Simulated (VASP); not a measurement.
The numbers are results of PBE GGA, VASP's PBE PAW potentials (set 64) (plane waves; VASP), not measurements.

VASP ran on this input.

**KPOINTS**
```
Automatic mesh
0
G
6 6 1
```

### INCAR
```
ISMEAR = 0   # Gaussian
SIGMA = 0.05
LWAVE = F
LCHARG = F
ISIF = 2   # forces and stress, cell fixed
EDIFF = 1E-6
ALGO = Normal   # blocked Davidson
SYSTEM = ZrS2
PREC = Accurate
ENCUT = 300   # plane-wave cut-off (eV)
LREAL = F
LASPH = T   # aspherical one-centre terms
GGA = PE
LMAXMIX = 4
NELM = 100
```

File POSCAR:
```
ZrS2
1
    3.6213660000     0.0000000000     0.0000000000
   -1.8106840000     3.1361960000     0.0000000000
    0.0000000000     0.0000000000    16.9473320000
Zr S
1 2
Direct
  0.0000000000   0.0000000000   0.5000000000
  0.3333330000   0.6666670000   0.5869560000
  0.6666670000   0.3333330000   0.4130440000
```

POTCAR, in this order: Zr_sv S (PBE.64 set). Program: vasp_std.

The resulting files:

File OSZICAR:
```
       N       E                     dE             d eps       ncg     rms          rms(c)
DAV:   1     0.127168054854E+03    0.12717E+03   -0.90644E+03   288   0.785E+02
DAV:   2    -0.101696629868E+02   -0.13734E+03   -0.13670E+03   304   0.225E+02
DAV:   3    -0.232499719238E+02   -0.13080E+02   -0.13062E+02   424   0.616E+01
DAV:   4    -0.234786833580E+02   -0.22871E+00   -0.22865E+00   312   0.843E+00
DAV:   5    -0.234893670090E+02   -0.10684E-01   -0.10683E-01   376   0.128E+00    0.169E+01
DAV:   6    -0.214642538853E+02    0.20251E+01   -0.83971E+00   272   0.162E+01    0.853E+00
DAV:   7    -0.213896565018E+02    0.74597E-01   -0.69749E-01   320   0.497E+00    0.311E+00
DAV:   8    -0.213942341949E+02   -0.45777E-02   -0.80340E-02   328   0.176E+00    0.816E-01
DAV:   9    -0.213923593635E+02    0.18748E-02   -0.66069E-03   304   0.608E-01    0.423E-01
DAV:  10    -0.213915088787E+02    0.85048E-03   -0.22997E-03   320   0.313E-01    0.157E-01
DAV:  11    -0.213914346710E+02    0.74208E-04   -0.11677E-04   336   0.774E-02    0.644E-02
DAV:  12    -0.213912223994E+02    0.21227E-03   -0.30352E-04   320   0.734E-02    0.249E-02
DAV:  13    -0.213913037267E+02   -0.81327E-04   -0.52464E-05   288   0.348E-02    0.141E-02
DAV:  14    -0.213913835201E+02   -0.79793E-04   -0.73923E-05   304   0.315E-02    0.268E-02
DAV:  15    -0.213914501019E+02   -0.66582E-04   -0.62954E-06   320   0.128E-02    0.930E-03
DAV:  16    -0.213914907651E+02   -0.40663E-04   -0.82866E-06   280   0.104E-02    0.200E-02
DAV:  17    -0.213915405638E+02   -0.49799E-04   -0.31959E-06   264   0.626E-03    0.238E-03
DAV:  18    -0.213915756534E+02   -0.35090E-04   -0.31835E-06   272   0.566E-03    0.466E-03
DAV:  19    -0.213915840753E+02   -0.84219E-05   -0.50413E-07   232   0.236E-03    0.189E-03
DAV:  20    -0.213915865713E+02   -0.24959E-05   -0.15457E-07   232   0.126E-03    0.354E-04
DAV:  21    -0.213915872676E+02   -0.69630E-06   -0.38891E-08   192   0.684E-04
   1 F= -.21391587E+02 E0= -.21391587E+02  d E =-.127255E-25
```

File OUTCAR:
```
------------------------ aborting loop because EDIFF is reached ----------------------------------------
  FORCE on cell =-STRESS in cart. coord.  units (eV):
  Direction    XX          YY          ZZ          XY          YZ          ZX
  --------------------------------------------------------------------------------------
  Total        1.1853918      1.1853926     -0.0398167     -0.0000004      0.0000000      0.0000000
  in kB        9.8672368      9.8672434     -0.3314355     -0.0000031      0.0000000      0.0000000
  external PRESSURE =       6.4676815 kB  Pullay stress =       0.0000000 kB
  volume of cell :      192.48
      direct lattice vectors                 reciprocal lattice vectors
     3.621366000  0.000000000  0.000000000     0.276138893  0.159428899  0.000000000
    -1.810684000  3.136196000  0.000000000     0.000000000  0.318857622  0.000000000
     0.000000000  0.000000000 16.947332000     0.000000000  0.000000000  0.059006338
 POSITION                                       TOTAL-FORCE (eV/Angst)
 -----------------------------------------------------------------------------------
      0.00000      0.00000      8.47367         0.000000      0.000000     -0.000000
     -0.00000      2.09080      9.94734         0.000000      0.000000      0.064837
      1.81068      1.04540      6.99999        -0.000000     -0.000000     -0.064837
 -----------------------------------------------------------------------------------
    total drift:                               -0.000000      0.000000      0.000000
  FREE ENERGIE OF THE ION-ELECTRON SYSTEM (eV)
  ---------------------------------------------------
  free  energy   TOTEN  =       -21.3915872676 eV

  energy  without entropy=      -21.3915872676  energy(sigma->0) =      -21.39158727
```
(Selected blocks of OUTCAR.)

At this cut-off the stress carries a Pulay error, which pulls relaxed volumes low. The cell holds a wide vacuum, so values per volume refer to the whole cell.

The cell is a sheet with vacuum, built from a generated structure.
